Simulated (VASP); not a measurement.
Computed with LDA (Ceperley-Alder, Perdew-Zunger), VASP's LDA PAW potentials (set 64) (plane waves; VASP).

The input files of a VASP run:

INCAR:
```
SYSTEM = TiB2
PREC = Accurate
ENCUT = 520
EDIFF = 1E-7
NELM = 100
ALGO = Normal
LREAL = .FALSE.
LASPH = .TRUE.
ISMEAR = 0
SIGMA = 0.05
LMAXMIX = 4
LWAVE = .FALSE.
LCHARG = .FALSE.
LORBIT = 11
ICHARG = 11
```

POSCAR:
```
TiB2
3.1632560
  0.4735521421  -0.8202163782   0.0000000000
  0.4735521421   0.8202163782   0.0000000000
  0.0000000000   0.0000000000   1.0000001146
Ti B
1 2
Cart
  0.4735521421  -0.8202163782   0.0000000000
  0.4735521421   0.2734060062   0.5000000573
  0.4735521421  -0.2734060062   0.5000000573
```

### KPOINTS
```
k-points along high-symmetry lines
10
Line-mode
Reciprocal
  0.000000   0.000000   0.000000 ! GAMMA
 -0.000000   0.500000   0.000000 ! M

 -0.000000   0.500000   0.000000 ! M
 -0.333333   0.666667   0.000000 ! K

 -0.333333   0.666667   0.000000 ! K
  0.000000   0.000000   0.000000 ! GAMMA

  0.000000   0.000000   0.000000 ! GAMMA
  0.000000   0.000000   0.500000 ! A

  0.000000   0.000000   0.500000 ! A
 -0.000000   0.500000   0.500000 ! L

 -0.000000   0.500000   0.500000 ! L
 -0.333333   0.666667   0.500000 ! H

 -0.333333   0.666667   0.500000 ! H
  0.000000   0.000000   0.500000 ! A

 -0.000000   0.500000   0.500000 ! L
 -0.000000   0.500000   0.000000 ! M

 -0.333333   0.666667   0.500000 ! H
 -0.333333   0.666667   0.000000 ! K
```

POTCAR, in this order: Ti_sv B (LDA.64 set). Program: vasp_std. Read from the step before: CHGCAR.

Output of the run:

OSZICAR:
```
       N       E                     dE             d eps       ncg     rms          rms(c)
DAV:   1     0.124606983370E+03    0.12461E+03   -0.96803E+03  2345   0.162E+03
DAV:   2    -0.169232294527E+02   -0.14153E+03   -0.13748E+03  2410   0.391E+02
DAV:   3    -0.257046746232E+02   -0.87814E+01   -0.86201E+01  3369   0.902E+01
DAV:   4    -0.259474015270E+02   -0.24273E+00   -0.24235E+00  2788   0.138E+01
DAV:   5    -0.259551247178E+02   -0.77232E-02   -0.77227E-02  3292   0.208E+00
DAV:   6    -0.259552655606E+02   -0.14084E-03   -0.14084E-03  2847   0.225E-01
DAV:   7    -0.259552688277E+02   -0.32671E-05   -0.32687E-05  3326   0.283E-02
DAV:   8    -0.259552688883E+02   -0.60562E-07   -0.59451E-07  2247   0.303E-03
   1 F= -.25955269E+02 E0= -.25954868E+02  d E =-.800901E-03
```

### OUTCAR
```
 val. band max:       10.3291066034   @ k =   0.0000   0.0000   0.3889

 cond. band min:      10.4363898768   @ k =  -0.1481   0.5741   0.0000



 k-point     1 :       0.0000    0.0000    0.0000
  band No.  band energies     occupation
      1     -45.7231      2.00000
      2     -22.4726      2.00000
      3     -22.1270      2.00000
      4     -22.1270      2.00000
      5      -3.1101      2.00000
      6       7.6577      2.00000
      7       7.6577      2.00000
      8       8.2063      2.00000
      9       8.2382      2.00000
     10      12.4085      0.00000
     11      12.4085      0.00000
     12      14.3025      0.00000
     13      14.3025      0.00000

 k-point     2 :       0.0000    0.0556    0.0000
  band No.  band energies     occupation
      1     -45.7211      2.00000
      2     -22.4702      2.00000
      3     -22.1419      2.00000
      4     -22.1303      2.00000
      5      -3.0491      2.00000
      6       7.4899      2.00000
      7       7.6511      2.00000
      8       8.1777      2.00000
      9       8.2366      2.00000
     10      12.3898      0.00000
     11      12.5253      0.00000
     12      14.0142      0.00000
     13      14.0531      0.00000

 k-point     3 :       0.0000    0.1111    0.0000
  band No.  band energies     occupation
      1     -45.7153      2.00000
      2     -22.4631      2.00000
      3     -22.1845      2.00000
      4     -22.1400      2.00000
      5      -2.8678      2.00000
      6       7.0201      2.00000
      7       7.6274      2.00000
      8       8.0208      2.00000
      9       8.3217      2.00000
     10      12.3364      0.00000
     11      12.8420      0.00000
     12      13.4650      0.00000
     13      13.6220      0.00000

 k-point     4 :       0.0000    0.1667    0.0000
  band No.  band energies     occupation
      1     -45.7064      2.00000
      2     -22.4522      2.00000
      3     -22.2492      2.00000
      4     -22.1547      2.00000
...
```

The density is held fixed in this step, so its total energy and stress have no physical meaning.

TiB2 is a metal. The band edges printed above come only from the few k-points on the path, which miss the band crossings, so the space between them is no true gap.

The compound is TiB2 in the AlB2 type structure. It was relaxed first.
